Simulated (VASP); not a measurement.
# SiC (Moissanite 3C): the band gap up a ladder of functionals, part 2 of 7

Which functional reproduces the measured band gap of SiC (Moissanite 3C), and what does it cost? LASPH is on for some levels and off for others; the table marks which. The start is a cell from a database of measured crystal structures.

VASP 6.6.1, plane waves and PAW; the level of theory is named at each step.

So far, least gap on mesh and path (eV): step 2 (bands, level LDA) 1.29.

## (3) Bands with PBE

This step: PBE; plane waves and PAW (Si, C) (VASP 6.6.1).

PBE, the usual starting point, adds the gradient of the density.

The input, INCAR:

```
SYSTEM = SiC
PREC = Accurate
ENCUT = 520
EDIFF = 1E-06
NELM = 100
ISMEAR = 0
SIGMA = 0.02
LREAL = .FALSE.
ALGO = Normal
GGA = PE
NBANDS = 16
LORBIT = 11
LWAVE = .FALSE.
LCHARG = .FALSE.
KPAR = 4
```

The input, POSCAR:

```
SiC
1.0
    0.0000000000      2.1790000000      2.1790000000
    2.1790000000      0.0000000000      2.1790000000
    2.1790000000      2.1790000000      0.0000000000
Si C
1 1
Direct
    0.0000000000      0.0000000000      0.0000000000
    0.2500000000      0.2500000000      0.2500000000
```

The input, KPOINTS:

```
Automatic mesh
0
Gamma
5 5 5
0 0 0
```

The input, KPOINTS_OPT:

```
Line mode
16
Line-mode
Reciprocal
  0.00000000   0.00000000   0.00000000 GAMMA
  0.50000000   0.00000000   0.50000000 X

  0.50000000   0.00000000   0.50000000 X
  0.50000000   0.25000000   0.75000000 W

  0.50000000   0.25000000   0.75000000 W
  0.37500000   0.37500000   0.75000000 K

  0.37500000   0.37500000   0.75000000 K
  0.00000000   0.00000000   0.00000000 GAMMA

  0.00000000   0.00000000   0.00000000 GAMMA
  0.50000000   0.50000000   0.50000000 L

  0.50000000   0.50000000   0.50000000 L
  0.62500000   0.25000000   0.62500000 U

  0.62500000   0.25000000   0.62500000 U
  0.50000000   0.25000000   0.75000000 W

  0.50000000   0.25000000   0.75000000 W
  0.50000000   0.50000000   0.50000000 L

  0.50000000   0.50000000   0.50000000 L
  0.37500000   0.37500000   0.75000000 K

  0.62500000   0.25000000   0.62500000 U
  0.50000000   0.00000000   0.50000000 X
```

Potentials, in the order of the species: Si and C (PBE family, release 64).

The run is started by

```sh
$ mpirun -np 4 vasp_std
```

Numbers of over 12 decimals in the logs are rounded to 6 here.

The program printed:

```text
[banner, memory and clock lines left out]
running    4 mpi-ranks, on    1 nodes
 distrk:  each k-point on    1 cores,    4 groups
 distr:  one band on    1 cores,    1 groups

 POSCAR found type information on POSCAR SiC
 POSCAR found :  2 types and       2 ions
 LDA part: xc-table for (Slater+PW92), standard interpolation
 POSCAR, INCAR and KPOINTS ok, starting setup
 FFT: planning ... GRIDC
 FFT: planning ... GRID_SOFT
 FFT: planning ... GRID
 WAVECAR not read
 entering main loop
       N       E                     dE             d eps       ncg     rms          rms(c)
DAV:   1     0.481520305089E+01    0.48152E+01   -0.39530E+03   320   0.435E+02
DAV:   2    -0.163633725498E+02   -0.21179E+02   -0.20392E+02   440   0.950E+01
DAV:   3    -0.168994250649E+02   -0.53605E+00   -0.53555E+00   384   0.114E+01
DAV:   4    -0.169006500002E+02   -0.12249E-02   -0.12249E-02   432   0.720E-01
DAV:   5    -0.169006537309E+02   -0.37306E-05   -0.37306E-05   352   0.356E-02    0.883E+00
DAV:   6    -0.150800541505E+02    0.18206E+01   -0.52566E+00   384   0.786E+00    0.378E+00
DAV:   7    -0.150301226370E+02    0.49932E-01   -0.40467E-01   416   0.276E+00    0.185E+00
DAV:   8    -0.150226390001E+02    0.74836E-02   -0.19748E-02   352   0.706E-01    0.158E-01
DAV:   9    -0.150224443186E+02    0.19468E-03   -0.20741E-03   368   0.185E-01    0.989E-02
DAV:  10    -0.150225576389E+02   -0.11332E-03   -0.20948E-04   352   0.709E-02    0.289E-02
DAV:  11    -0.150225617262E+02   -0.40872E-05   -0.23067E-05   392   0.202E-02    0.660E-03
DAV:  12    -0.150225622016E+02   -0.47545E-06   -0.15493E-06   344   0.528E-03
   1 F= -.15022562E+02 E0= -.15022562E+02  d E =-.116508E-48
 Start KPOINTS_OPT (optional k-point list driver)
k-point batch [1-10\160]
       N       E                     dE             ncg
DAV:   1     0.512650069347E+03   -0.66127E+03      328
DAV:   2     0.289124358748E+03   -0.22353E+03      408
DAV:   3     0.281456228313E+03   -0.76681E+01      352
DAV:   4     0.281436438269E+03   -0.19790E-01      456
DAV:   5     0.281436385878E+03   -0.52390E-04      352
DAV:   6     0.281436385714E+03   -0.16473E-06      400
[...]
k-point batch [151-160\160]
       N       E                     dE             ncg
DAV:   1     0.332755471105E+03   -0.34781E+04      336
DAV:   2     0.155083352395E+03   -0.17767E+03      448
DAV:   3     0.151584792026E+03   -0.34986E+01      376
DAV:   4     0.151577709063E+03   -0.70830E-02      448
DAV:   5     0.151577688688E+03   -0.20376E-04      384
DAV:   6     0.151577688609E+03   -0.78904E-07      416
```

Run time: 8.2 s. Hardware: 4 MPI ranks of Intel Xeon Platinum 8488C (Sapphire Rapids), shared host; peak memory 0.51 GiB.

Parts of OUTCAR (step 3):

```text
The static configuration has the point symmetry T_d .

 Found     10 irreducible k-points:

   NELECT =       8.0000    total number of electrons

 E-fermi :   8.3322

 k-point     1 :       0.0000    0.0000    0.0000
  band No.  band energies     occupation
      1      -7.2849      2.00000
      2       8.1278      2.00000
      3       8.1278      2.00000
      4       8.1278      2.00000
      5      14.3581      0.00000
      6      15.4172      0.00000
      7      15.4172      0.00000
      8      15.4172      0.00000
      9      22.6165      0.00000
    ...

 k-point     2 :       0.2000    0.0000    0.0000
  band No.  band energies     occupation
      1      -6.5117      2.00000
      2       4.9950      2.00000
      3       7.6861      2.00000
      4       7.6861      2.00000
      5      14.3215      0.00000
      6      16.0207      0.00000
      7      16.0207      0.00000
      8      16.9061      0.00000
      9      21.0064      0.00000
    ...

  Total        0.4303250      0.4303250      0.4303250     -0.0000000      0.0000000     -0.0000000
  in kB       33.3200393     33.3200393     33.3200393     -0.0000000      0.0000000     -0.0000000
  external PRESSURE =      33.3200393 kB  Pullay stress =       0.0000000 kB

 POSITION                                       TOTAL-FORCE (eV/Angst)
 -----------------------------------------------------------------------------------
      0.00000      0.00000      0.00000        -0.000000     -0.000000     -0.000000
      1.08950      1.08950      1.08950         0.000000      0.000000      0.000000
 -----------------------------------------------------------------------------------
    total drift:                                0.000000      0.000000      0.000000

  FREE ENERGIE OF THE ION-ELECTRON SYSTEM (eV)
  ---------------------------------------------------
  free  energy   TOTEN  =       -15.0225622016 eV

  energy  without entropy=      -15.0225622016  energy(sigma->0) =      -15.02256220

 total charge
# of ion       s       p       d       tot
------------------------------------------
    1        0.705   0.974   0.000   1.679
    2        0.834   1.715   0.000   2.549
--------------------------------------------------
tot          1.540   2.689   0.000   4.228

[... 8 parts as in an earlier step ...]

[... 5 further parts left out ...]
```

At this level the cell is under a pressure of 3.3 GPa, so at these settings it is away from equilibrium.

Numbers from this step:

* SCF cycles: 12
* free energy (TOTEN): -15.02 eV
* Fermi energy: 8.332 eV
* pressure: 3.332 GPa
* least gap on mesh and path: 1.340 eV
* least direct gap on mesh and path: 4.532 eV

Electronic bands along the path, in eV, zero at the valence-band top; v1 is the highest filled band, c1 the lowest empty one:

```csv
point,v3,v2,v1,c1,c2,c3,c4
Γ,0.00,0.00,0.00,6.23,7.29,7.29,7.29
0.53 of the way,-3.68,-2.09,-2.09,3.73,6.07,10.89,10.89
X,-7.81,-3.19,-3.19,1.34,4.31,14.03,14.03
0.47 of the way,-7.53,-3.98,-3.98,2.86,5.80,12.16,13.51
W,-7.03,-5.00,-4.70,5.20,9.43,9.46,9.76
0.47 of the way,-7.16,-5.35,-3.68,4.31,8.12,10.35,11.52
K,-7.28,-5.55,-2.60,3.09,7.76,11.84,12.45
0.47 of the way,-4.81,-3.22,-0.65,6.55,8.00,8.36,9.15
Γ,0.00,0.00,0.00,6.23,7.29,7.29,7.29
0.47 of the way,-3.91,-0.55,-0.55,6.05,7.91,7.91,9.17
L,-8.55,-1.05,-1.05,5.42,7.21,7.21,10.05
0.53 of the way,-7.94,-3.62,-1.79,4.61,8.26,9.15,11.08
U,-7.28,-5.55,-2.60,3.09,7.76,11.84,12.45
0.53 of the way,-7.16,-5.35,-3.68,4.31,8.12,10.35,11.52
W,-7.03,-5.00,-4.70,5.20,9.43,9.46,9.76
0.53 of the way,-7.92,-3.48,-2.11,5.29,7.16,9.84,11.05
L,-8.55,-1.05,-1.05,5.42,7.21,7.21,10.05
0.53 of the way,-7.94,-3.62,-1.79,4.61,8.26,9.15,11.08
K,-7.28,-5.55,-2.60,3.09,7.76,11.84,12.45
jump to U,-7.28,-5.55,-2.60,3.09,7.76,11.84,12.45
0.53 of the way,-7.67,-4.13,-3.06,2.01,5.16,13.42,13.62
X,-7.81,-3.19,-3.19,1.34,4.31,14.03,14.03
```

Of the projections kept (Si, C), the largest for each band there; the rest of the weight can lie on other orbitals:

```csv
point,v3,v2,v1,c1,c2,c3,c4
Γ,C 0.89,C 0.89,C 0.89,C 0.79,Si 0.98,Si 0.98,Si 0.98
X,Si 0.65,C 0.58,C 0.58,Si 0.52,Si 0.89,C 0.60,C 0.60
W,Si 0.69,C 0.61,Si 0.53,C 0.98,Si 0.69,C 0.54,Si 0.71
K,Si 0.66,C 0.52,C 0.61,Si 0.54,C 0.54,C 0.51,C 0.63
Γ,C 0.89,C 0.89,C 0.89,C 0.79,Si 0.98,Si 0.98,Si 0.98
L,Si 0.61,C 0.73,C 0.73,Si 0.58,Si 0.91,Si 0.91,C 0.94
```

The electronic bands as a text plot (rows in eV, shown from -8.0 to 7.3 only):

```
    7.0 |++++       +         +++++      +++         ++++++   +
    6.3 |+++ +               +   +++++
    5.7 |     +    +        +         ++++++          +++++
    5.1 |   +  +     ++    +                +    +++++         +
    4.4 |       +++    +                                   +    +
    3.8 |    +      +    ++                  +  +           +
    3.1 |     +         +                     ++             +
    2.5 |          +                                          +
    1.9 |      +  +                                            +
    1.2 |       ++                                              +
    0.6 |
    0.0 |*                    *******
   -0.7 | **                 *  *  * ****
   -1.3 |  **              **  **        ***          *****
   -1.9 |    *            *   *     *      ***       * *   **
   -2.6 |   * **        **     *              **      *   *  **
   -3.2 |       ***          **      *      *   *   **         **
   -3.9 |    *     *   *                           *       *   *
   -4.5 |     *     ***     **        *      *   ** *
   -5.1 |            ***   *                    ****        * *
   -5.8 |      *        *** *                 **             *
   -6.4 |                  *           *
   -7.0 |       *   *******                   ******         *
   -7.7 |        ***                    *    *      **     ** ***
         Γ       X    W  K        Γ      L     U  W     L   K|U X
```

The gap is 1.34 eV, indirect, from Γ to X. Against LDA that is +0.05 eV; the cost is about the same. The gap lies -1.06 eV from the measured 2.40 eV.

## (4) Bands with r2SCAN

This step: r2SCAN; plane waves and PAW (Si, C) (VASP 6.6.1).

r2SCAN adds the kinetic-energy density, costs more than a GGA and is run with LASPH.

INCAR, as its differences from that of step 3:

```diff
@@ -9,3 +9,4 @@
 ALGO = Normal
-GGA = PE
+METAGGA = R2SCAN
+LASPH = .TRUE.
 NBANDS = 16
```

POSCAR is that of step 3.

KPOINTS is that of step 3.

KPOINTS_OPT is that of step 3.

The run is started by

```sh
$ mpirun -np 4 vasp_std
```

The program printed:

```text
[banner, memory and clock lines left out]
running    4 mpi-ranks, on    1 nodes
[...]
[... a notice as in an earlier step ...]

 LDA part: xc-table for (None), standard interpolation
 POSCAR, INCAR and KPOINTS ok, starting setup
[...]
entering main loop
       N       E                     dE             d eps       ncg     rms          rms(c)
DAV:   1     0.432683727385E-01    0.43268E-01   -0.40868E+03   320   0.449E+02
DAV:   2    -0.217675920834E+02   -0.21811E+02   -0.21002E+02   432   0.981E+01
DAV:   3    -0.223092385568E+02   -0.54165E+00   -0.54114E+00   392   0.117E+01
DAV:   4    -0.223104494875E+02   -0.12109E-02   -0.12109E-02   424   0.729E-01
[...]
DAV:   9    -0.192940685463E+02   -0.53463E-04   -0.36596E-04   408   0.109E-01    0.110E-01
DAV:  10    -0.192941734054E+02   -0.10486E-03   -0.10592E-04   400   0.648E-02    0.743E-03
DAV:  11    -0.192941729094E+02    0.49593E-06   -0.20655E-06   424   0.684E-03
   1 F= -.19294173E+02 E0= -.19294173E+02  d E =-.160560E-13
 Start KPOINTS_OPT (optional k-point list driver)
k-point batch [1-10\160]
       N       E                     dE             ncg
DAV:   1     0.495604387085E+03   -0.67831E+03      328
DAV:   2     0.260770388469E+03   -0.23483E+03      408
DAV:   3     0.252849709106E+03   -0.79207E+01      352
DAV:   4     0.252829562039E+03   -0.20147E-01      440
DAV:   5     0.252829508388E+03   -0.53651E-04      360
DAV:   6     0.252829508217E+03   -0.17125E-06      384
[...]
k-point batch [151-160\160]
       N       E                     dE             ncg
DAV:   1     0.306604339574E+03   -0.35043E+04      336
DAV:   2     0.120094286622E+03   -0.18651E+03      448
DAV:   3     0.116468762358E+03   -0.36255E+01      368
DAV:   4     0.116461260329E+03   -0.75020E-02      448
DAV:   5     0.116461237346E+03   -0.22983E-04      384
DAV:   6     0.116461237252E+03   -0.93989E-07      416
```

Wall time 24 s (4 MPI ranks); peak memory 0.52 GiB; 90 s of CPU time.

Parts of OUTCAR (step 4):

```text
  Total       -0.0453727     -0.0453727     -0.0453727     -0.0000000      0.0000000      0.0000000
  in kB       -3.5132039     -3.5132039     -3.5132039     -0.0000000      0.0000000      0.0000000
  external PRESSURE =      -3.5132039 kB  Pullay stress =       0.0000000 kB

 POSITION                                       TOTAL-FORCE (eV/Angst)
 -----------------------------------------------------------------------------------
      0.00000      0.00000      0.00000        -0.000000     -0.000000     -0.000000
      1.08950      1.08950      1.08950         0.000000      0.000000      0.000000
 -----------------------------------------------------------------------------------
    total drift:                               -0.000001     -0.000001     -0.000001

  FREE ENERGIE OF THE ION-ELECTRON SYSTEM (eV)
  ---------------------------------------------------
  free  energy   TOTEN  =       -19.2941729094 eV

  energy  without entropy=      -19.2941729094  energy(sigma->0) =      -19.29417291

[... 2 parts as in an earlier step ...]

[... 1 further part left out ...]
[key lines of the parts left out:]
E-fermi :   8.0970
```

The PAW data sets were made with PBE, which is usual practice but a small mismatch for other functionals.

Electronic bands along the path, in eV, zero at the valence-band top; v1 is the highest filled band, c1 the lowest empty one:

```csv
point,v3,v2,v1,c1,c2,c3,c4
Γ,0.00,0.00,0.00,6.83,7.84,7.84,7.84
0.53 of the way,-3.86,-2.18,-2.18,4.21,6.62,11.69,11.69
X,-8.06,-3.34,-3.34,1.71,4.81,15.12,15.12
0.47 of the way,-7.78,-4.14,-4.10,3.27,6.35,13.07,14.55
W,-7.24,-5.18,-4.82,5.72,10.12,10.22,10.45
0.47 of the way,-7.38,-5.53,-3.80,4.79,8.77,11.11,12.36
K,-7.51,-5.73,-2.72,3.53,8.40,12.70,13.41
0.47 of the way,-5.02,-3.33,-0.68,7.14,8.66,8.97,9.90
Γ,0.00,0.00,0.00,6.83,7.84,7.84,7.84
0.47 of the way,-4.07,-0.58,-0.58,6.62,8.49,8.49,9.97
L,-8.83,-1.11,-1.11,5.98,7.74,7.74,10.94
0.53 of the way,-8.19,-3.75,-1.88,5.12,8.95,9.79,11.96
U,-7.51,-5.73,-2.72,3.53,8.40,12.70,13.41
0.53 of the way,-7.38,-5.53,-3.80,4.79,8.77,11.11,12.36
W,-7.24,-5.18,-4.82,5.72,10.12,10.22,10.45
0.53 of the way,-8.18,-3.62,-2.19,5.83,7.74,10.56,11.92
L,-8.83,-1.11,-1.11,5.98,7.74,7.74,10.94
0.53 of the way,-8.19,-3.75,-1.88,5.12,8.95,9.79,11.96
K,-7.51,-5.73,-2.72,3.53,8.40,12.70,13.41
jump to U,-7.51,-5.73,-2.72,3.53,8.40,12.70,13.41
0.53 of the way,-7.91,-4.27,-3.20,2.40,5.69,14.45,14.67
X,-8.06,-3.34,-3.34,1.71,4.81,15.12,15.12
```

Of the projections kept (Si, C), the largest for each band there; the rest of the weight can lie on other orbitals:

```csv
point,v3,v2,v1,c1,c2,c3,c4
Γ,C 0.89,C 0.89,C 0.89,C 0.78,Si 0.98,Si 0.98,Si 0.98
X,Si 0.65,C 0.58,C 0.58,Si 0.54,Si 0.89,C 0.59,C 0.59
W,Si 0.68,C 0.61,Si 0.53,C 0.97,Si 0.70,C 0.53,Si 0.73
K,Si 0.66,C 0.52,C 0.61,Si 0.56,C 0.52,C 0.51,C 0.61
Γ,C 0.89,C 0.89,C 0.89,C 0.78,Si 0.98,Si 0.98,Si 0.98
L,Si 0.61,C 0.72,C 0.72,Si 0.59,Si 0.91,Si 0.91,C 0.93
```

The electronic bands as a text plot (rows in eV, shown from -8.0 to 7.7 only):

```
    7.4 | + +       +        + ++         ++          ++ +    +
    6.7 |+++ +                   ++++++
    6.1 |     +    +        +          +++++         ++++++
    5.4 |   +  +  +  ++    +                +    ++++      +   +
    4.8 |       ++     +  +                  +                  +
    4.1 |    +      +    +                    + +           +
    3.5 |     +         +                      +             +
    2.8 |      +   +                                          +
    2.1 |       + +                                            +
    1.5 |        +                                              +
    0.8 |
    0.2 |*                      ****
   -0.5 | *                  ***** ****
   -1.1 |  *                *   *      *****           ***
   -1.8 |   *              *   *    *      **         ** ***
   -2.4 |   ***          **   *              ***     **   * **
   -3.1 |      ***      *    * *     *      *   *   *         ***
   -3.7 |    *    **   *      *                    * *     *    *
   -4.4 |     *     * *     *                *   *             *
   -5.1 |            **    * *        *          ****       * *
   -5.7 |      *       ****                   ***            *
   -6.4 |                  **          *
   -7.0 |            **   *                      ***
   -7.7 |       *  **  ***              *    ****   *       ****
         Γ       X    W  K        Γ      L     U  W     L   K|U X
```

The gap is 1.71 eV, indirect, from Γ to X. Against LDA that is +0.43 eV; this run took 3.2 times the core time. The gap lies -0.69 eV from the measured 2.40 eV.

(Part 2 of 7 ends here.)

[Lines on the potential files, build, host, timing and source positions are cut from VASP's logs without a mark.]

[Logs are printed without paths, hosts, clocks, repeated set-up lines and the standing remarks that a program may print on its own settings, such as how far it seeks lower states.]

[Hosts, paths, dates, database ids (printed as entryN), source tags and the programs' standing remarks are cut or masked in the printed files.]

[A measured line is paired with the nearest computed mode of its activity, which favours agreement.]

[In band tables of VASP the shares of atoms and orbitals are scaled to a sum of 1 inside the atoms' spheres.]
